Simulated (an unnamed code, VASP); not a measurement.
This is a calculation of GaF for VASP 6.6.1.

The input INCAR:

```
ALGO = Normal ; EDIFF = 1E-7
ENCUT = 520 ; GGA = PE
ISIF = 2 ; ISMEAR = -1
LASPH = T ; LCHARG = F
LREAL = F ; LWAVE = F
NBANDS = 17 ; NELM = 80
PREC = Accurate ; SIGMA = 0.05
```

KPOINTS

```
k-points
0
Gamma
  9 9 7
```

POSCAR

```
GaF
1.0
    2.8876551000      0.0000000000      0.0000000000
    0.0000000000      2.8876551000      0.0000000000
    0.0000000000      0.0000000000      3.9161309000
Ga F
1 1
Direct
    0.0000000000      0.0000000000      0.0000000000
    0.5000000000      0.5000000000      0.5000000000
```

Potentials or basis: VASP PAW PBE potentials, release 64 (Ga_d, F).

Run with:

```console
$ cat potpaw_PBE.64/Ga_d/POTCAR potpaw_PBE.64/F/POTCAR > POTCAR
$ mpirun -np 1 vasp_std > vasp.out
```

Task: Translate it to the unnamed code. Potentials there: unnamed-code PAW.

Result: As run (the cutoff follows the program's own potentials):

Contents of input.yaml:

```yaml
crystal:
  lattice:
    - [2.8876551, 0.0, 0.0]
    - [0.0, 2.8876551, 0.0]
    - [0.0, 0.0, 3.9161309]
  atoms:
    - { symbol: Ga, position: [0.0, 0.0, 0.0] }
    - { symbol: F, position: [0.5, 0.5, 0.5] }
hamiltonian:
  xc: pbe
  pseudopotentials: { kind: paw }
kpoints:
  mp_grid: { grid: [9, 9, 7] }
scf:
  occupations: { method: fermi_dirac, width: 0.05 }
output:
  forces: true
  stress: true
  eigenvalues: true
```

Potentials or basis: unnamed-code PAW.

Launch:

```bash
$ dft run input.yaml --threads 1 --pin off --max-ram 3584MiB --backend cpu --events-out ev --progress --plain --runs-dir out
```

Both were run:

|  | VASP | unnamed code | unnamed code less VASP |
| --- | --- | --- | --- |
| gap on the k mesh at the Fermi level (eV) | 0.32 | 0.32 | -0.001 |
| least direct gap on the mesh (eV) | 1.57 | 1.57 | +0.002 |
| pressure (GPa) | -3.9 | -3.8 | +0.14 |
| largest component of the traceless stress (GPa) | 10.21 | 10.20 | -0.011 |

Caveats: an odd mesh through Γ misses points on the zone boundary, where band edges often lie (VASP); odd divisions of the mesh miss points on the zone boundary, where band edges often lie, so the gap on the mesh can be too wide (unnamed code); the pressure holds a Pulay correction of +0.4 GPa for the finite cutoff (unnamed code). PBE gaps usually lie below the measured ones, often by a third to a half.

Cost of the runs:

- unnamed code: 1.1 s of wall time on 1 thread of an Intel Xeon at 2.3 GHz, started by `dft run input.yaml --threads 1 --pin off --max-ram 3584MiB --backend cpu --events-out ev --progress --plain --runs-dir out`.

Each time is that of a single run on a shared host, so it is rough. A time includes anything else that the run computed. The unnamed code was a development build.
